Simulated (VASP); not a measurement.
# LuSb (F-43m) in VASP: single point with HSE06

Aim: the single point of LuSb with HSE06.

All numbers are computed with VASP 6.6.1; they aren't measurements. Logs are shortened: lines on timing, memory, paths and dates and some standing lists are left out, and cuts for length are marked.

## 1. The cell of the first run

Symmetry: F-43m, No. 216, cubic system. Conventional cell: a = 6.804 Å, b = 6.804 Å, c = 6.804 Å, α = 90.00°, β = 90.00°, γ = 90.00°. Lu (site symmetry -43m) has 4 Sb at 2.95 Å within 3.9 Å. Sb (site symmetry -43m) has 4 Lu at 2.95 Å within 3.9 Å.

## 2. Single point, HSE06

The input, POSCAR:

```
LuSb
1.0
    0.0000000000      3.4020389083      3.4020389083
    3.4020389083      0.0000000000      3.4020389083
    3.4020389083      3.4020389083      0.0000000000
Lu Sb
1 1
Direct
    0.0000000000      0.0000000000      0.0000000000
    0.2500000000      0.2500000000      0.2500000000
```

The input, INCAR.step1:

```
  PREC = Accurate
  ENCUT = 520
  EDIFF = 1E-5
  ISMEAR = 0
  SIGMA = 0.01
  LREAL = F
  LASPH = T
  NELM = 80
  ALGO = Normal
  ISIF = 2
  LWAVE = T
  LCHARG = F
  NBANDS = 22
  GGA = PE
```

The input, INCAR.step2:

```
  PREC = Accurate
  ENCUT = 520
  EDIFF = 1E-6
  ISMEAR = 0
  SIGMA = 0.01
  LREAL = F
  LASPH = T
  NELM = 80
  ALGO = Normal
  ISIF = 2
  LWAVE = F
  LCHARG = F
  GGA = PE
  LHFCALC = T
  HFSCREEN = 0.2079
  PRECFOCK = Normal
  NBANDS = 22
  ISTART = 1
```

The input, KPOINTS:

```
regular mesh
0
Gamma
  4 4 4
```

Potentials or basis: VASP PAW PBE potentials, release 64 (Lu, Sb).

The run is started by

```
$ cat potpaw_PBE.64/Lu/POTCAR potpaw_PBE.64/Sb/POTCAR > POTCAR
$ cp INCAR.step1 INCAR
$ mpirun -np 1 vasp_std > vasp.out
$ cp INCAR.step2 INCAR
$ mpirun -np 1 vasp_std > vasp.out
```

OUTCAR:

```text
PREC = Accurate
   ENCUT = 520
   EDIFF = 1E-6
   ISMEAR = 0
   LREAL = F
   LASPH = T
   NELM = 80
   ISIF = 2
   GGA = PE
   LHFCALC = T
   HFSCREEN = 0.2079
   PRECFOCK = Normal
   ISTART = 1

 ion  position               nearest neighbor table
   1  0.000  0.000  0.000-   2 2.95   2 2.95   2 2.95   2 2.95
   2  0.250  0.250  0.250-   1 2.95   1 2.95   1 2.95   1 2.95

  LATTYP: Found a face centered cubic cell.
 ALAT       =     6.8040778166

  Lattice vectors:

 A1 = (   0.0000000000,   3.4020389083,   3.4020389083)
 A2 = (   3.4020389083,   0.0000000000,   3.4020389083)
 A3 = (   3.4020389083,   3.4020389083,   0.0000000000)

Analysis of symmetry for initial positions (statically):
=====================================================================
 Subroutine PRICEL returns:
 Original cell was already a primitive cell.

 Routine SETGRP: Setting up the symmetry group for a
 face centered cubic supercell.

 Subroutine GETGRP returns: Found 24 space group operations
 (whereof 24 operations were pure point group operations)
 out of a pool of 48 trial point group operations.

The static configuration has the point symmetry T_d .

Analysis of symmetry for dynamics (positions and initial velocities):
=====================================================================
 Subroutine PRICEL returns:
 Original cell was already a primitive cell.

 Routine SETGRP: Setting up the symmetry group for a
 face centered cubic supercell.

 Subroutine GETGRP returns: Found 24 space group operations
 (whereof 24 operations were pure point group operations)
 out of a pool of 48 trial point group operations.

The dynamic configuration has the point symmetry T_d .

 Subroutine INISYM returns: Found 24 space group operations
 (whereof 24 operations are pure point group operations),
 and found     1 'primitive' translations

----------------------------------------------------------------------------------------

                                     Primitive cell

  volume of cell :      78.7495

  direct lattice vectors                    reciprocal lattice vectors
     0.000000000  3.402038908  3.402038908    -0.146970688  0.146970688  0.146970688
     3.402038908  0.000000000  3.402038908     0.146970688 -0.146970688  0.146970688
     3.402038908  3.402038908  0.000000000     0.146970688  0.146970688 -0.146970688

  length of vectors
     4.811209564  4.811209564  4.811209564     0.254560699  0.254560699  0.254560699

  position of ions in fractional coordinates (direct lattice)
     0.000000000  0.000000000  0.000000000
     0.250000000  0.250000000  0.250000000

  ion indices of the primitive-cell ions
   primitive index   ion index
                 1           1
                 2           2

----------------------------------------------------------------------------------------

 KPOINTS: regular mesh

Automatic generation of k-mesh.
 Grid dimensions read from file:
 generate k-points for:    4    4    4

 Generating k-lattice:

  Cartesian coordinates                     Fractional coordinates (reciprocal lattice)
    -0.036742672  0.036742672  0.036742672     0.250000000  0.000000000  0.000000000
     0.036742672 -0.036742672  0.036742672     0.000000000  0.250000000  0.000000000
     0.036742672  0.036742672 -0.036742672     0.000000000  0.000000000  0.250000000

  Length of vectors
     0.063640175  0.063640175  0.063640175

  Shift w.r.t. Gamma in fractional coordinates (k-lattice)
     0.000000000  0.000000000  0.000000000

 Subroutine IBZKPT returns following result:
 ===========================================

 Found      8 irreducible k-points:

 Following reciprocal coordinates:
            Coordinates               Weight
  0.000000  0.000000  0.000000      1.000000
  0.250000  0.000000  0.000000      8.000000
  0.500000  0.000000  0.000000      4.000000
  0.250000  0.250000  0.000000      6.000000
  0.500000  0.250000  0.000000     24.000000
 -0.250000  0.250000  0.000000     12.000000
  0.500000  0.500000  0.000000      3.000000
 -0.250000  0.500000  0.250000      6.000000
   k-points           NKPTS =      8   k-points in BZ     NKDIM =     64   number of bands    NBANDS=     22
   number of dos      NEDOS =    301   number of ions     NIONS =      2
   total plane-waves  NPLWV =  46656
   dimension x,y,z NGX =    36 NGY =   36 NGZ =   36
   dimension x,y,z NGXF=    72 NGYF=   72 NGZF=   72
   ions per type =               1   1
   NGX,Y,Z   is equivalent  to a cutoff of  12.44, 12.44, 12.44 a.u.
   NGXF,Y,Z  is equivalent  to a cutoff of  24.88, 24.88, 24.88 a.u.
 SYSTEM =  unknown system
   PREC   = accura    normal or accurate (medium, high low for compatibility)
   ISTART =      1    job   : 0-new  1-cont  2-samecut
   ICHARG =      0    charge: 1-file 2-atom 10-const
   ISPIN  =      1    spin polarized calculation?
   LNONCOLLINEAR =      F non collinear calculations
   LSORBIT =      F    spin-orbit coupling
   LASPH  =      T    aspherical Exc in radial PAW
   ENCUT  =  520.0 eV  38.22 Ry    6.18 a.u.   8.95  8.95  8.95*2*pi/ulx,y,z
   NELM   =     80;   NELMIN=  2; NELMDL=  0     # of ELM steps
   EDIFF  = 0.1E-05   stopping-criterion for ELM
   LREAL  =      F    real-space projection
   EDIFFG = 0.1E-04   stopping-criterion for IOM
   NSW    =      0    number of steps for IOM
   IBRION =     -1    ionic relax: 0-MD 1-quasi-New 2-CG
   NFREE  =      0    steps in history (QN), initial steepest desc. (CG)
   ISIF   =      2    stress and relaxation
   ISYM   =      3    0-nonsym 1-usesym 2-fastsym
   POTIM  = 0.5000    time-step for ionic-motion
   TEBEG  =    0.0;   TEEND  =   0.0 temperature during run
   PSTRESS=    0.0 pullay stress
   NELECT =      30.0000    total number of electrons
   NUPDOWN=      -1.0000    fix difference up-down
   EMIN   =  10.00;   EMAX   =-10.00  energy-range for DOS
   EFERMI =   0.00;   METHOD = LEGACY
   ISMEAR =     0;   SIGMA  =   0.01  broadening in eV -4-tet -1-fermi 0-gaus
   EFERMI_NEDOS =   21; number of points for ismear=-14 and -15
   IALGO  =     38    algorithm
   IMIX   =      1    mixing-type and parameters
     AMIX     =   0.40;   BMIX     =  1.00
     AMIX_MAG =   1.60;   BMIX_MAG =  1.00
  volume/ion in A,a.u.               =      39.37       265.71
  Fermi-wavevector in a.u.,A,eV,Ry     =   1.186768  2.242667 19.162707  1.408419
  Thomas-Fermi vector in A             =   2.322934
   LORBIT       =      0    0 simple, 1 ext, 2 COOP (PROOUT), +10 PAW based schemes
   GGA     = PE    functional components
   LHFCALC =     T    Hartree Fock is set to
   PRECFOCK=normal    Normal, Fast or Accurate (Low or Medium for compatibility)
   ENCUT4O =  -1.0   cutoff for four orbital integrals eV
   NKREDX  =     1    reduce k-point grid by
   NKREDY  =     1    reduce k-point grid by
   NKREDZ  =     1    reduce k-point grid by
   AEXX    =    0.2500 exact exchange contribution
   HFSCREEN=    0.2079 screening length (either q_TF or 0.3 A-1)
   HFSCREENC=   0.2079 screening length for correlation (either q_TF or 0.3 A-1)
   ENCUTFOCK=  -1.0 apply spherical cutoff to Coloumb kernel
   IVDW    =     0    specifies the selected vdW correction
   LEPSILON=     F    determine dielectric tensor
   LRPA    =     F    only Hartree local field effects (RPA)
 non-spin polarized calculation
 Gauss-broadening in eV      SIGMA  =   0.01
  energy-cutoff  :      520.00
  volume of cell :       78.75
 maximum number of plane-waves:      2148
  NGX = 28; NGY = 28; NGZ = 28

 number of electron      30.0000005 magnetization

 Free energy of the ion-electron system (eV)
  ---------------------------------------------------
  ext. energy  EPLUGINS =         0.00000000
  ---------------------------------------------------
  free energy    TOTEN  =       -11.52650508 eV

  energy without entropy =      -11.52650508  energy(sigma->0) =      -11.52650508

 E-fermi :   1.1087     XC(G=0):  -7.1029

 val. band max:        0.9167433220   @ k =   0.5000   0.5000   0.0000
 cond. band min:       3.1655033622   @ k =   0.5000   0.5000   0.0000
 fundamental gap:      2.2487600401
 Fermi energy:         1.1086893973

 k-point     1 :       0.0000    0.0000    0.0000
  band No.  band energies     occupation
      1     -57.8506      2.00000
      2     -27.1373      2.00000
      3     -27.1373      2.00000
      4     -27.1373      2.00000
      5      -8.0463      2.00000
      6      -6.3663      2.00000
[... 14 lines left out ...]
     21       8.5521      0.00000
     22       9.3498      0.00000

 k-point     2 :       0.2500    0.0000    0.0000
  band No.  band energies     occupation
      1     -57.8504      2.00000
      2     -27.1528      2.00000
      3     -27.1402      2.00000
      4     -27.1402      2.00000
      5      -7.6786      2.00000
      6      -6.3648      2.00000
[... 14 lines left out ...]
     21       7.9717      0.00000
     22       8.8498      0.00000

 k-point     3 :       0.5000    0.0000    0.0000
  band No.  band energies     occupation
      1     -57.8502      2.00000
      2     -27.1684      2.00000
      3     -27.1432      2.00000
      4     -27.1432      2.00000
      5      -7.2481      2.00000
      6      -6.3643      2.00000
[... 14 lines left out ...]
     21       6.6813      0.00000
     22      10.9802      0.00000

 k-point     4 :       0.2500    0.2500    0.0000
  band No.  band energies     occupation
      1     -57.8503      2.00000
      2     -27.1521      2.00000
      3     -27.1442      2.00000
      4     -27.1442      2.00000
      5      -7.5523      2.00000
      6      -6.3645      2.00000
[... 14 lines left out ...]
     21       7.1302      0.00000
     22       9.2660      0.00000

 k-point     5 :       0.5000    0.2500    0.0000
  band No.  band energies     occupation
      1     -57.8501      2.00000
      2     -27.1644      2.00000
      3     -27.1504      2.00000
      4     -27.1472      2.00000
      5      -7.1134      2.00000
      6      -6.3643      2.00000
[... 14 lines left out ...]
     21       8.3335      0.00000
     22       9.9587      0.00000

 k-point     6 :      -0.2500    0.2500    0.0000
  band No.  band energies     occupation
      1     -57.8502      2.00000
      2     -27.1611      2.00000
      3     -27.1505      2.00000
      4     -27.1433      2.00000
      5      -7.2635      2.00000
      6      -6.3653      2.00000
[... 14 lines left out ...]
     21       7.8541      0.00000
     22       8.8688      0.00000

 k-point     7 :       0.5000    0.5000    0.0000
  band No.  band energies     occupation
      1     -57.8501      2.00000
      2     -27.1670      2.00000
      3     -27.1511      2.00000
      4     -27.1511      2.00000
      5      -6.9590      2.00000
      6      -6.3621      2.00000
[... 14 lines left out ...]
     21       9.8512      0.00000
     22      10.2033      0.00000

 k-point     8 :      -0.2500    0.5000    0.2500
  band No.  band energies     occupation
      1     -57.8501      2.00000
      2     -27.1636      2.00000
      3     -27.1546      2.00000
      4     -27.1511      2.00000
      5      -6.9582      2.00000
      6      -6.3647      2.00000
[... 14 lines left out ...]
     21       9.7903      0.00000
     22      10.1956      0.00000

------------------------ aborting loop because EDIFF is reached ----------------------------------------

  FORCE on cell =-STRESS in cart. coord.  units (eV):
  Direction    XX          YY          ZZ          XY          YZ          ZX
  --------------------------------------------------------------------------------------
  -------------------------------------------------------------------------------------
  Total        0.2191431      0.2191431      0.2191431      0.0000000     -0.0000000      0.0000000
  in kB        4.4585177      4.4585177      4.4585177      0.0000000     -0.0000000      0.0000000
  external PRESSURE =       4.4585177 kB  Pullay stress =       0.0000000 kB

 VOLUME and BASIS-vectors are now :
 -----------------------------------------------------------------------------
  energy-cutoff  :      520.00
  volume of cell :       78.75
      direct lattice vectors                 reciprocal lattice vectors
     0.000000000  3.402038908  3.402038908    -0.146970688  0.146970688  0.146970688
     3.402038908  0.000000000  3.402038908     0.146970688 -0.146970688  0.146970688
     3.402038908  3.402038908  0.000000000     0.146970688  0.146970688 -0.146970688

 POSITION                                       TOTAL-FORCE (eV/Angst)
 -----------------------------------------------------------------------------------
      0.00000      0.00000      0.00000         0.000000      0.000000      0.000000
      1.70102      1.70102      1.70102        -0.000000     -0.000000     -0.000000
 -----------------------------------------------------------------------------------
    total drift:                               -0.000049      0.000022      0.000041

  FREE ENERGIE OF THE ION-ELECTRON SYSTEM (eV)
  ---------------------------------------------------
  free  energy   TOTEN  =       -11.5265050777 eV

  energy  without entropy=      -11.5265050777  energy(sigma->0) =      -11.52650508
```

Wall time 26 min (1 thread of Intel Xeon Platinum 8259CL at 2.50GHz (Skylake/Cascade Lake), shared host); peak memory 0.33 GiB.

Results:

| Property | Result |
| --- | --- |
| Free energy | -11.5265 eV |
| Pressure | 0.4 GPa |
| Band gap on the k mesh | 2.25 eV |

Levels at points of the mesh, in eV from the valence-band top:
```csv
k point,band 11,band 12,band 13,band 14,band 15,band 16,band 17,band 18,band 19,band 20
"(0.00, 0.00, 0.00)",-7.27,-7.22,-0.34,-0.34,-0.34,3.62,4.24,4.24,7.64,7.64
"(0.50, 0.00, 0.00)",-7.27,-7.22,-2.24,-0.12,-0.12,3.72,4.46,4.46,5.70,5.70
"(0.50, 0.50, 0.00)",-7.28,-7.22,-2.37,0.00,0.00,2.25,3.33,5.08,5.08,5.09
```

Caveat: the structure was generated, so it needn't be the stable form of LuSb; the PAW data sets were made with another functional, which shifts forces and pressure a little; spin-orbit coupling is left out, which moves the levels of the heavy elements.
